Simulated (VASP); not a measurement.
# CBrClF₂: constrained molecular dynamics

CBrClF₂, molecule in box, 5 atoms in the cell. PBE, constrained or biased molecular dynamics; PAW potentials F, C, Cl, Br (PBE set).

Held coordinates: R 3 1.

## Input

INCAR:
```
SYSTEM = CBrClF2
PREC = Normal ; EDIFF = 1E-5
LREAL = .False. ; ALGO = Normal
NELMIN = 4 ; ISYM = 0
LWAVE = .False. ; LCHARG = .False.
IBRION = 0 ; ISIF = 2
TEBEG = 300 ; POTIM = 1.0
RANDOM_SEED = 830237 0 0 ; ENCUT = 400
ISMEAR = 0 ; SIGMA = 0.02
MDALGO = 2 ; SMASS = 0
LBLUEOUT = .True. ; NSW = 40
```

KPOINTS:
```
k-points
0
Gamma
  1 1 1
```

ICONST:
```
R 3 1 0
R 3 5 7
A 1 3 5 7
M 3 1 5 7
P 3 1 3 5 7
W 3 1 1.59 9 14 7
cX 3 7
X 1 7
```

POSCAR:
```
CBrClF2
1.0
    8.0000000000      0.0000000000      0.0000000000
    0.0000000000      9.0000000000      0.0000000000
    0.0000000000      0.0000000000      8.5000000000
F C Cl Br
2 1 1 1
Direct
    0.3791812500      0.4605722300      0.6356117700
    0.6208187500      0.3580944400      0.6211764700
    0.5153937400      0.4481388900      0.5478470600
    0.4622687500      0.3721944400      0.3643882300
    0.6179187500      0.6419055600      0.5258705800
```

Commands:
```
cat potpaw_PBE.64/F/POTCAR potpaw_PBE.64/C/POTCAR potpaw_PBE.64/Cl/POTCAR potpaw_PBE.64/Br/POTCAR > POTCAR
mpirun -np 1 vasp_gam > vasp.out
```

## Result

- Mean force dA/dxi (eV per unit): -1.11

The thermostat is set to 300 K; after its first fifth the run averages 344 K.

The constraints are off by 4.9e-06 at most, with SHAKETOL = 1e-05.

ICONST:
```
R 3 1 0
R 3 5 7
A 1 3 5 7
M 3 1 5 7
P 3 1 3 5 7
W 3 1 1.59 9 14 7
cX 3 7
X 1 7
```

REPORT:
```
MDALGO =   2
               SCALING =       0
                 CNEXP =     9.000   14.000
           EQUI_REGIME =      0
          SHAKEMAXITER =      1000
              SHAKETOL =   0.100000E-04
          SHAKETOLSOFT =   0.100000E-04
              SHAKESCA =    2.00000000
           RANDOM_SEED =            830237                0                0

   original number of atomic DOF:         12
   number of independent constraints:      1
   number of active DOF:                  11

========================================
         MD step No.       1
========================================

  Atomic velocities initialized by STEP_tb

  >Monit_coord
   mc> R          1.93618
   mc> A          1.90346
   mc> M          0.97843
   mc> P          0.68450
   mc> W          0.87408
   mc> cX         4.12315
   mc> X          0.37918

  SHAKE converged in   12 steps

  >Const_coord
   cc> R    1.32532   1.32532 -0.297814E-05

  >Blue_moon
        lambda        |z|^(-1/2)    GkT           |z|^(-1/2)*(lambda+GkT)
   b_m>  0.464948E+01  0.271269E+01  0.176009E-13  0.126126E+02

  >Energies
                    E_tot             E_pot             E_kin               EPS                ES
[... 57 lines left out ...]
   mc> M          1.03003
   mc> P          0.65175
   mc> W          0.87408
   mc> cX         4.18355
   mc> X          0.39389

  SHAKE converged in    9 steps

  >Const_coord
   cc> R    1.32532   1.32533  0.487779E-05

  >Blue_moon
        lambda        |z|^(-1/2)    GkT           |z|^(-1/2)*(lambda+GkT)
   b_m> -0.948690E+00  0.271269E+01 -0.579876E-14 -0.257350E+01

  >Energies
                    E_tot             E_pot             E_kin               EPS                ES
   e_b>   -0.20488833E+02   -0.20533057E+02    0.13914909E+00    0.15132982E-01   -0.10887298E+00

  >Temperature
               T_sim     T_inst
   tmprt>    300.000    293.591

  >Thermostat:
           s(n+1) sdot(n+1)      s(n)   sdot(n)        Qs
   s_b>  -0.34822   0.03456  -0.38285   0.03469   0.00379

           RANDOM_SEED =            830237               30                0
```

Limits: the run is only 0.04 ps long, so its averages are rough.

VASP 6.6.1 took 161 s on 1 core (Intel Xeon Platinum 8488C (Sapphire Rapids)), a shared host.
